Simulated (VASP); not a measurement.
OSZICAR of a VASP run on BaF₂:

OSZICAR:
```
       N       E                     dE             d eps       ncg     rms          rms(c)
DAV:   1    -0.134498005433E+03   -0.13450E+03   -0.10270E-05   439   0.254E-02    0.136E-03
DAV:   2    -0.134498007507E+03   -0.20742E-05   -0.78055E-07   302   0.730E-03    0.118E-03
DAV:   3    -0.134498007290E+03    0.21744E-06   -0.53351E-07   279   0.600E-03    0.107E-03
DAV:   4    -0.134498006827E+03    0.46307E-06   -0.33220E-07   282   0.506E-03
   1 F= -.13449801E+03 E0= -.13449801E+03  d E =-.156040E-10
```

Problem. Which electronic solver shows in the log?

Solution. It is blocked Davidson (ALGO = Normal, or the opening steps of other solvers). The INCAR had ALGO = Normal.

Problem. Can the final energy be trusted as converged?

Solution. Self-consistency was reached. It stopped with EDIFF = 1E-6, NELM = 100 (r2SCAN meta-GGA, plane waves, VASP's PBE PAW potentials (set 64)).

The cell is a thin slab with vacuum, built from BaF2 (fluorite): (111) face.
